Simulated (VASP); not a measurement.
All values below come from PBE GGA, VASP's PBE PAW potentials (set 64) (plane waves; VASP).

VASP input:

**INCAR**
```
ALGO  =  Normal
EDIFF  =  1E-6
ENCUT  =  400
GGA  =  PE
ISIF  =  2
ISMEAR  =  0
LASPH  =  T
LCHARG  =  F
LMAXMIX  =  4
LREAL  =  F
LWAVE  =  F
NELM  =  100
PREC  =  Accurate
SIGMA  =  0.05
SYSTEM  =  PbTiO3
```

File POSCAR:
```
PbTiO3
1
    3.9588900000     0.0000000000     0.0000000000
    0.0000000000     3.9588900000     0.0000000000
    0.0000000000     0.0000000000    20.6898000000
Ti Pb O
2 2 6
Direct
  0.4939350000   0.5079080000   0.4471200000
  0.4871590000   0.4778060000   0.6449160000
  0.0021350000   0.0108490000   0.3409700000
  0.0191300000   0.0013840000   0.5405030000
  0.4976220000   0.5210530000   0.3620120000
 -0.0007150000   0.4905600000   0.4619080000
  0.4882950000   0.0063860000   0.4582910000
  0.5009620000   0.5102190000   0.5597810000
 -0.0023090000   0.4843000000   0.6621410000
  0.5137850000  -0.0104640000   0.6603580000
```

### KPOINTS
```
Automatic mesh
0
Gamma
5 5 1
0 0 0
```

POTCAR, in this order: Ti_sv Pb_d O (PBE.64 set). Program: vasp_std.

The run wrote:

**OSZICAR**
```
       N       E                     dE             d eps       ncg     rms          rms(c)
DAV:   1     0.107830259850E+04    0.10783E+04   -0.38527E+04  1440   0.138E+03
DAV:   2     0.105753794299E+03   -0.97255E+03   -0.94552E+03  1580   0.449E+02
DAV:   3    -0.834163962556E+02   -0.18917E+03   -0.18760E+03  2040   0.214E+02
DAV:   4    -0.954940326581E+02   -0.12078E+02   -0.12057E+02  2072   0.568E+01
DAV:   5    -0.966407112197E+02   -0.11467E+01   -0.11464E+01  2228   0.126E+01    0.345E+01
DAV:   6    -0.747846814372E+02    0.21856E+02   -0.17292E+02  1944   0.749E+01    0.212E+01
DAV:   7    -0.757007830274E+02   -0.91610E+00   -0.13041E+02  1968   0.451E+01    0.132E+01
DAV:   8    -0.733330521476E+02    0.23677E+01   -0.84660E+00  2036   0.184E+01    0.797E+00
DAV:   9    -0.759730814387E+02   -0.26400E+01   -0.50022E+01  2168   0.220E+01    0.162E+01
DAV:  10    -0.733281920199E+02    0.26449E+01   -0.75332E+00  2112   0.706E+00    0.974E+00
DAV:  11    -0.725904381557E+02    0.73775E+00   -0.12593E+00  1928   0.359E+00    0.671E+00
DAV:  12    -0.723880564736E+02    0.20238E+00   -0.33203E+00  2044   0.460E+00    0.200E+00
DAV:  13    -0.724154538537E+02   -0.27397E-01   -0.24111E-01  2080   0.245E+00    0.127E+00
DAV:  14    -0.724226228710E+02   -0.71690E-02   -0.60007E-02  2016   0.133E+00    0.108E+00
DAV:  15    -0.723957650815E+02    0.26858E-01   -0.34442E-02  2112   0.115E+00    0.740E-01
DAV:  16    -0.723790754683E+02    0.16690E-01   -0.29736E-02  2000   0.764E-01    0.413E-01
DAV:  17    -0.723784733119E+02    0.60216E-03   -0.33418E-03  1844   0.279E-01    0.364E-01
DAV:  18    -0.723754135522E+02    0.30598E-02   -0.33612E-03  1960   0.336E-01    0.278E-01
DAV:  19    -0.723736910536E+02    0.17225E-02   -0.52689E-03  2056   0.302E-01    0.234E-01
DAV:  20    -0.723733659279E+02    0.32513E-03   -0.19716E-03  1776   0.233E-01    0.565E-02
DAV:  21    -0.723734804345E+02   -0.11451E-03   -0.68590E-04  2008   0.140E-01    0.117E-01
DAV:  22    -0.723735321883E+02   -0.51754E-04   -0.13609E-03  2040   0.117E-01    0.119E-01
DAV:  23    -0.723735902841E+02   -0.58096E-04   -0.14047E-03  1944   0.127E-01    0.834E-02
DAV:  24    -0.723734493536E+02    0.14093E-03   -0.42345E-04  1832   0.788E-02    0.357E-02
DAV:  25    -0.723736476068E+02   -0.19825E-03   -0.69461E-05  1652   0.462E-02    0.451E-02
DAV:  26    -0.723736856517E+02   -0.38045E-04   -0.89157E-05  1808   0.544E-02    0.273E-02
DAV:  27    -0.723737473070E+02   -0.61655E-04   -0.46238E-05  1644   0.294E-02    0.676E-03
DAV:  28    -0.723738004658E+02   -0.53159E-04   -0.17804E-05  1488   0.162E-02    0.176E-02
DAV:  29    -0.723738375906E+02   -0.37125E-04   -0.68379E-06  1088   0.110E-02    0.676E-03
DAV:  30    -0.723738486712E+02   -0.11081E-04   -0.24239E-06  1000   0.702E-03    0.327E-03
DAV:  31    -0.723738590582E+02   -0.10387E-04   -0.82981E-07   944   0.581E-03    0.188E-03
DAV:  32    -0.723738608657E+02   -0.18075E-05   -0.44118E-07   904   0.322E-03    0.169E-03
DAV:  33    -0.723738619717E+02   -0.11060E-05   -0.21887E-07   872   0.296E-03    0.109E-03
DAV:  34    -0.723738627486E+02   -0.77692E-06   -0.11472E-07   876   0.185E-03
   1 F= -.72373863E+02 E0= -.72369992E+02  d E =-.774156E-02
```

### OUTCAR
```
------------------------ aborting loop because EDIFF is reached ----------------------------------------
  FORCE on cell =-STRESS in cart. coord.  units (eV):
  Direction    XX          YY          ZZ          XY          YZ          ZX
  --------------------------------------------------------------------------------------
  Total      -11.9101306    -10.8833231     -0.5245470     -0.0278110      0.6593463     -0.2245169
  in kB      -58.8469481    -53.7735792     -2.5917424     -0.1374120      3.2577744     -1.1093192
  external PRESSURE =     -38.4040899 kB  Pullay stress =       0.0000000 kB
  volume of cell :      324.27
      direct lattice vectors                 reciprocal lattice vectors
     3.958890000  0.000000000  0.000000000     0.252596056  0.000000000  0.000000000
     0.000000000  3.958890000  0.000000000     0.000000000  0.252596056  0.000000000
     0.000000000  0.000000000 20.689800000     0.000000000  0.000000000  0.048332995
 POSITION                                       TOTAL-FORCE (eV/Angst)
 -----------------------------------------------------------------------------------
      1.95543      2.01075      9.25082         0.124101     -0.058218      2.393073
      1.92861      1.89158     13.34318         0.079583      0.039237      2.487150
      0.00845      0.04295      7.05460         0.042149     -0.008118      0.990080
      0.07573      0.00548     11.18290        -0.250815     -0.058218      1.836567
      1.97003      2.06279      7.48996         0.021050     -0.009245     -2.376910
      3.95606      1.94207      9.55678        -0.133697      0.230267     -0.933859
      1.93311      0.02528      9.48195         0.183965     -0.167727     -0.645900
      1.98325      2.01990     11.58176        -0.169598     -0.197373     -2.332386
      3.94975      1.91729     13.69956         0.437590      0.009532     -0.745529
      2.03402      3.91746     13.66267        -0.334328      0.219865     -0.672287
 -----------------------------------------------------------------------------------
    total drift:                                0.000494     -0.001731      0.002517
  FREE ENERGIE OF THE ION-ELECTRON SYSTEM (eV)
  ---------------------------------------------------
  free  energy   TOTEN  =       -72.3738627486 eV

  energy  without entropy=      -72.3661211842  energy(sigma->0) =      -72.36999197
```
(Selected blocks of OUTCAR.)

At this cut-off the stress carries a Pulay error, which pulls relaxed volumes low. The cell holds a wide vacuum, so values per volume refer to the whole cell.

The cell is a sheet with vacuum, built from a generated structure.
